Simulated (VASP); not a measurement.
# Y3Hg (a cell with a defect) in VASP: single point with r2SCAN

Aim: the single point of Y3Hg (a cell with a defect) with r2SCAN.

All numbers are computed with VASP 6.6.1; they aren't measurements. Logs are shortened: lines on timing, memory, paths and dates and some standing lists are left out, and cuts for length are marked.

### Step 1. The crystal as given

The cell holds a defect, 8 atoms: a = 5.847 Å, b = 5.819 Å, c = 5.839 Å, α = 90.37°, β = 90.15°, γ = 89.54°.

The cell was built by a generator and needn't be a form met in nature.

### Step 2. Single point, r2SCAN

File POSCAR:

```
Y3Hg
1.0
    5.8472350000      0.0233950000     -0.0077760000
    0.0233950000      5.8186570000     -0.0185590000
   -0.0077760000     -0.0185590000      5.8384900000
Y Hg
6 2
Direct
    0.2607880000      0.0064750000      0.4939500000
    0.4972110000      0.7508820000      0.0002660000
    0.4944590000      0.2484100000      0.0007320000
    0.0009540000      0.5093270000      0.7481480000
    0.9948960000      0.5124190000      0.2543170000
    0.5080030000      0.5048820000      0.5071690000
    0.7486660000      0.9932850000      0.5053790000
    0.0002070000      0.0003210000      0.0032390000
```

File INCAR.step1:

```
SYSTEM = Y3Hg
  PREC = Accurate
  ENCUT = 520
  ISMEAR = -5
  SIGMA = 0.0303
  LREAL = .FALSE.
  LASPH = .TRUE.
  NELM = 100
  LMAXMIX = 4
  GGA = PE
  ALGO = Normal
  EDIFF = 1E-4
  LWAVE = .TRUE.
  LCHARG = .FALSE.
```

File INCAR.step2:

```
SYSTEM = Y3Hg
  PREC = Accurate
  ENCUT = 520
  EDIFF = 1E-6
  ISMEAR = -1
  SIGMA = 0.0303
  LREAL = .FALSE.
  LASPH = .TRUE.
  NELM = 100
  ALGO = Normal
  ISIF = 2
  LWAVE = .FALSE.
  LCHARG = .FALSE.
  LMAXMIX = 4
  METAGGA = R2SCAN
  LMIXTAU = .TRUE.
  LORBIT = 11
  ISTART = 1
```

File KPOINTS:

```
Automatic mesh
0
Gamma
  3 3 3
  0.5 0 0.5
```

Potentials or basis: VASP PAW PBE potentials, release 64 (Y_sv, Hg).

Command:

```console
$ cat potpaw_PBE.64/Y_sv/POTCAR potpaw_PBE.64/Hg/POTCAR > POTCAR
$ cp INCAR.step1 INCAR
$ mpirun -np 1 vasp_std > vasp.out
$ cp INCAR.step2 INCAR
$ mpirun -np 1 vasp_std > vasp.out
```

OUTCAR:

```text
SYSTEM = Y3Hg
   PREC = Accurate
   ENCUT = 520
   EDIFF = 1E-6
   ISMEAR = -1
   LREAL = .FALSE.
   LASPH = .TRUE.
   NELM = 100
   ISIF = 2
   METAGGA = R2SCAN
   LORBIT = 11
   ISTART = 1

 ion  position               nearest neighbor table
   1  0.261  0.006  0.494-   7 2.85   7 3.00   8 3.24   6 3.25   6 3.25   8 3.35   3 3.50   2 3.52
                             3 3.54   5 3.56   2 3.59   4 3.60   5 3.61   4 3.61
   2  0.497  0.751  0.000-   3 2.89   3 2.92   6 3.21   8 3.24   8 3.29   6 3.30   1 3.52   5 3.54
                             4 3.55   7 3.55   4 3.57   7 3.58   1 3.59   5 3.59
   3  0.494  0.248  0.001-   2 2.89   2 2.92   8 3.24   6 3.26   8 3.28   6 3.30   1 3.50   1 3.54
                             7 3.57   4 3.57   5 3.61   7 3.62   5 3.62   4 3.66
   4  0.001  0.509  0.748-   5 2.88   5 2.96   6 3.20   8 3.21   6 3.29   8 3.32   7 3.48   2 3.55
                             3 3.57   2 3.57   1 3.60   1 3.61   7 3.63   3 3.66
   5  0.995  0.512  0.254-   4 2.88   4 2.96   8 3.20   6 3.21   8 3.31   6 3.34   7 3.46   2 3.54
                             1 3.56   2 3.59   3 3.61   1 3.61   3 3.62   7 3.67
   6  0.508  0.505  0.507-   7 3.18   4 3.20   2 3.21   5 3.21   1 3.25   1 3.25   3 3.26   7 3.28
                             4 3.29   2 3.30   3 3.30   5 3.34
   7  0.749  0.993  0.505-   1 2.85   1 3.00   6 3.18   8 3.25   6 3.28   8 3.28   5 3.46   4 3.48
                             2 3.55   3 3.57   2 3.58   3 3.62   4 3.63   5 3.67
   8  0.000  0.000  0.003-   5 3.20   4 3.21   2 3.24   3 3.24   1 3.24   7 3.25   3 3.28   7 3.28
                             2 3.29   5 3.31   4 3.32   1 3.35

  LATTYP: Found a triclinic cell.
 ALAT       =     8.2166281167
 B/A-ratio  =     0.7081656303
 C/A-ratio  =     1.0043124847
 COS(alpha) =     0.0011775304
 COS(beta)  =     0.5022350528
 COS(gamma) =     0.7036367612

  Lattice vectors:

 A1 = (  -0.0156190000,  -5.8000980000,  -5.8199310000)
 A2 = (  -0.0233950000,  -5.8186570000,   0.0185590000)
 A3 = (  -5.8394590000,  -0.0048360000,  -5.8307140000)

Analysis of symmetry for initial positions (statically):
=====================================================================
 Subroutine PRICEL returns:
 Original cell was already a primitive cell.

 Routine SETGRP: Setting up the symmetry group for a
 triclinic supercell.

 Subroutine GETGRP returns: Found  1 space group operations
 (whereof  1 operations were pure point group operations)
 out of a pool of  2 trial point group operations.

The static configuration has the point symmetry C_1 .

Analysis of symmetry for dynamics (positions and initial velocities):
=====================================================================
 Subroutine PRICEL returns:
 Original cell was already a primitive cell.

 Routine SETGRP: Setting up the symmetry group for a
 triclinic supercell.

 Subroutine GETGRP returns: Found  1 space group operations
 (whereof  1 operations were pure point group operations)
 out of a pool of  2 trial point group operations.

The dynamic configuration has the point symmetry C_1 .

 Subroutine INISYM returns: Found  1 space group operations
 (whereof  1 operations are pure point group operations),
 and found     1 'primitive' translations

----------------------------------------------------------------------------------------

                                     Primitive cell

  volume of cell :     198.6377

  direct lattice vectors                    reciprocal lattice vectors
     5.847235000  0.023395000 -0.007776000     0.171024052 -0.000686915  0.000225595
     0.023395000  5.818657000 -0.018559000    -0.000686915  0.171865465  0.000545400
    -0.007776000 -0.018559000  5.838490000     0.000225595  0.000545400  0.171279197

  length of vectors
     5.847286972  5.818733629  5.838524675     0.171025581  0.171867703  0.171280213

  position of ions in fractional coordinates (direct lattice)
     0.260788000  0.006475000  0.493950000
     0.497211000  0.750882000  0.000266000
     0.494459000  0.248410000  0.000732000
     0.000954000  0.509327000  0.748148000
     0.994896000  0.512419000  0.254317000
     0.508003000  0.504882000  0.507169000
     0.748666000  0.993285000  0.505379000
     0.000207000  0.000321000  0.003239000

  ion indices of the primitive-cell ions
   primitive index   ion index
[... 34 lines left out ...]

 Following reciprocal coordinates:
            Coordinates               Weight
  0.166667 -0.000000  0.166667      2.000000
  0.500000 -0.000000  0.166667      2.000000
 -0.166667  0.000000  0.166667      2.000000
  0.166667  0.333333  0.166667      2.000000
  0.500000  0.333333  0.166667      2.000000
 -0.166667  0.333333  0.166667      2.000000
  0.166667 -0.333333  0.166667      2.000000
  0.500000 -0.333333  0.166667      2.000000
 -0.166667 -0.333333  0.166667      2.000000
  0.166667  0.000000  0.500000      2.000000
  0.500000  0.000000  0.500000      1.000000
  0.166667  0.333333  0.500000      2.000000
  0.500000  0.333333  0.500000      2.000000
 -0.166667  0.333333  0.500000      2.000000
   k-points           NKPTS =     14   k-points in BZ     NKDIM =     14   number of bands    NBANDS=     54
   number of dos      NEDOS =    301   number of ions     NIONS =      8
   total plane-waves  NPLWV = 110592
   dimension x,y,z NGX =    48 NGY =   48 NGZ =   48
   dimension x,y,z NGXF=    96 NGYF=   96 NGZF=   96
   ions per type =               6   2
   NGX,Y,Z   is equivalent  to a cutoff of  13.65, 13.71, 13.67 a.u.
   NGXF,Y,Z  is equivalent  to a cutoff of  27.29, 27.43, 27.34 a.u.
 SYSTEM =  Y3Hg
   PREC   = accura    normal or accurate (medium, high low for compatibility)
   ISTART =      1    job   : 0-new  1-cont  2-samecut
   ICHARG =      0    charge: 1-file 2-atom 10-const
   ISPIN  =      1    spin polarized calculation?
   LNONCOLLINEAR =      F non collinear calculations
   LSORBIT =      F    spin-orbit coupling
   LASPH  =      T    aspherical Exc in radial PAW
   ENCUT  =  520.0 eV  38.22 Ry    6.18 a.u.  10.87 10.82 10.86*2*pi/ulx,y,z
   NELM   =    100;   NELMIN=  2; NELMDL=  0     # of ELM steps
   EDIFF  = 0.1E-05   stopping-criterion for ELM
   LREAL  =      F    real-space projection
   EDIFFG = 0.1E-04   stopping-criterion for IOM
   NSW    =      0    number of steps for IOM
   IBRION =     -1    ionic relax: 0-MD 1-quasi-New 2-CG
   NFREE  =      0    steps in history (QN), initial steepest desc. (CG)
   ISIF   =      2    stress and relaxation
   ISYM   =      2    0-nonsym 1-usesym 2-fastsym
   POTIM  = 0.5000    time-step for ionic-motion
   TEBEG  =    0.0;   TEEND  =   0.0 temperature during run
   PSTRESS=    0.0 pullay stress
   NELECT =      90.0000    total number of electrons
   NUPDOWN=      -1.0000    fix difference up-down
   EMIN   =  10.00;   EMAX   =-10.00  energy-range for DOS
   EFERMI =   0.00;   METHOD = LEGACY
   ISMEAR =    -1;   SIGMA  =   0.03  broadening in eV -4-tet -1-fermi 0-gaus
   EFERMI_NEDOS =   21; number of points for ismear=-14 and -15
   IALGO  =     38    algorithm
   IMIX   =      4    mixing-type and parameters
     AMIX     =   0.40;   BMIX     =  1.00
     AMIX_MAG =   1.60;   BMIX_MAG =  1.00
  volume/ion in A,a.u.               =      24.83       167.56
  Fermi-wavevector in a.u.,A,eV,Ry     =   1.257385  2.376114 21.511058  1.581018
  Thomas-Fermi vector in A             =   2.391047
   LORBIT       =     11    0 simple, 1 ext, 2 COOP (PROOUT), +10 PAW based schemes
   METAGGA = R2SCAN    functional components
   LHFCALC =     F    Hartree Fock is set to
   AEXX    =    0.0000 exact exchange contribution
   IVDW    =     0    specifies the selected vdW correction
   LEPSILON=     F    determine dielectric tensor
   LRPA    =     F    only Hartree local field effects (RPA)
 non-spin polarized calculation
  energy-cutoff  :      520.00
  volume of cell :      198.64
 maximum number of plane-waves:      5375
 NGX is ok and might be reduce to    48
   NGX = 21   NGY = 21   NGZ = 21

 number of electron      90.0000001 magnetization

 Free energy of the ion-electron system (eV)
  ---------------------------------------------------
  ext. energy  EPLUGINS =         0.00000000
  ---------------------------------------------------
  free energy    TOTEN  =      -219.73942034 eV

  energy without entropy =     -219.70775724  energy(sigma->0) =     -219.72358879

 E-fermi :   4.2069     XC(G=0): -11.3540

 val. band max:        4.1599693595   @ k =   0.1667  -0.0000   0.1667
 cond. band min:       4.2096284998   @ k =   0.1667   0.3333   0.5000
 fundamental gap:      0.0496591403
 Fermi energy:         4.2069222687

 k-point     1 :       0.1667   -0.0000    0.1667
  band No.  band energies     occupation
      1     -39.7659      2.00000
      2     -39.6948      2.00000
      3     -39.6539      2.00000
      4     -39.4540      2.00000
      5     -39.4378      2.00000
      6     -39.2321      2.00000
[... 787 lines left out ...]
     53       6.2200      0.00000
     54       6.3275      0.00000

------------------------ aborting loop because EDIFF is reached ----------------------------------------

  FORCE on cell =-STRESS in cart. coord.  units (eV):
  Direction    XX          YY          ZZ          XY          YZ          ZX
  --------------------------------------------------------------------------------------
  -------------------------------------------------------------------------------------
  Total       11.1109990     10.5483989     12.9604427     -0.0344530      0.0805305     -0.0062946
  in kB       89.6193913     85.0815561    104.5366831     -0.2778922      0.6495447     -0.0507708
  external PRESSURE =      93.0792101 kB  Pullay stress =       0.0000000 kB

 VOLUME and BASIS-vectors are now :
 -----------------------------------------------------------------------------
  energy-cutoff  :      520.00
  volume of cell :      198.64
      direct lattice vectors                 reciprocal lattice vectors
     5.847235000  0.023395000 -0.007776000     0.171024052 -0.000686915  0.000225595
     0.023395000  5.818657000 -0.018559000    -0.000686915  0.171865465  0.000545400
    -0.007776000 -0.018559000  5.838490000     0.000225595  0.000545400  0.171279197

 POSITION                                       TOTAL-FORCE (eV/Angst)
 -----------------------------------------------------------------------------------
      1.52120      0.03461      2.88177        -1.408971      0.089977      0.079754
      2.92487      4.38075     -0.01625         0.463729      0.693794      0.061304
      2.89702      1.45697     -0.00418         0.493182     -0.635448      0.036972
      0.01168      2.94974      4.35859        -0.078011     -0.191381      0.677630
      5.82740      3.00015      1.46758        -0.165407     -0.172135     -0.603383
      2.97828      2.94021      2.94778         0.467968     -0.118225     -0.197280
      4.39693      5.78772      2.92639         0.272250      0.144907      0.016438
      0.00119      0.00181      0.01890        -0.044740      0.188512     -0.071435
 -----------------------------------------------------------------------------------
    total drift:                                0.000796     -0.000595     -0.000692

  FREE ENERGIE OF THE ION-ELECTRON SYSTEM (eV)
  ---------------------------------------------------
  free  energy   TOTEN  =      -219.7394203438 eV

  energy  without entropy=     -219.7077572439  energy(sigma->0) =     -219.72358879

 total charge

# of ion       s       p       d       f       tot
--------------------------------------------------
    1        2.265   6.356   1.015   0.024   9.660
    2        2.284   6.289   1.170   0.021   9.765
    3        2.283   6.282   1.151   0.021   9.737
    4        2.276   6.286   1.161   0.021   9.743
    5        2.277   6.284   1.151   0.021   9.733
    6        2.309   6.279   1.234   0.020   9.842
    7        0.861   0.562   9.177   0.000  10.600
    8        0.881   0.528   9.189   0.000  10.598
--------------------------------------------------
tot         15.436  38.865  25.249   0.128  79.678
```

Run time: 8.9 min. Hardware: 1 thread of Intel Xeon Platinum 8488C (Sapphire Rapids), shared host; peak memory 0.41 GiB.

What came out:

| Item | Value |
| --- | --- |
| Free energy | -219.7394 eV |
| Pressure | 9.3 GPa |
| Largest force | 1.414 eV/Å |
| Band gap on the k mesh | none (metal or under the smearing width) |
| Valence electrons inside the program's atomic spheres | Y 9.66, 9.77, 9.74, 9.73, 9.84; Hg 10.60 |

Forces in eV/Å, atoms in the order of the input:
```
Y   -1.409  0.090  0.080
Y    0.464  0.694  0.061
Y    0.493 -0.635  0.037
Y   -0.078 -0.191  0.678
Y   -0.165 -0.172 -0.603
Y    0.468 -0.118 -0.197
Hg   0.272  0.145  0.016
Hg  -0.045  0.189 -0.071
```

Levels at points of the mesh, in eV from the Fermi level:
```csv
k point,band 41,band 42,band 43,band 44,band 45,band 46,band 47,band 48,band 49,band 50
"(0.50, 0.00, 0.50)",-1.25,-1.12,-0.69,-0.21,0.01,0.14,0.23,0.65,0.83,1.44
```

Caveat: the PAW data sets were made with another functional, which shifts forces and pressure a little; tetrahedron occupations give inexact forces and stress in metals. The run has no spin-orbit coupling, so splittings on Hg are missing.
